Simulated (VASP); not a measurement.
Input:

```xyz
1
Lattice="-0.0176 1.7563 1.7563 1.7388 0.0000 1.7388 1.7563 1.7563 -0.0176" Properties=species:S:1:pos:R:3 pbc="T T T"
Ni     0.0000     0.0000     0.0000
```
Starting moments (μB, in the order of the record's atoms Ni): 0.6.

Computed with PBE GGA, VASP's PBE PAW potentials (set 64) (plane waves; VASP). Run with 480 eV cut-off, 16×16×16 Γ-centred mesh, first-order Methfessel-Paxton smearing of 0.10 eV, potentials Ni.

Q: Predict the cell moment, energy per atom (σ→0), band gap (on the k-mesh) with the smallest direct gap where there is one.

A: 
- band gap (on the k-mesh): none (metal, semimetal or under 0.01 eV)
- cell moment: 0.59 μB
- energy per atom (σ→0): -5.469 eV/atom

Q: Give the moment on each site (PAW-sphere projection).

A: 
```csv
site,moment (μB)
Ni1,0.60
```

Total energies compare only between runs with the same potentials, cut-off and functional.

The compound is Ni in the fcc structure. This cell was strained or had an atom moved on purpose.
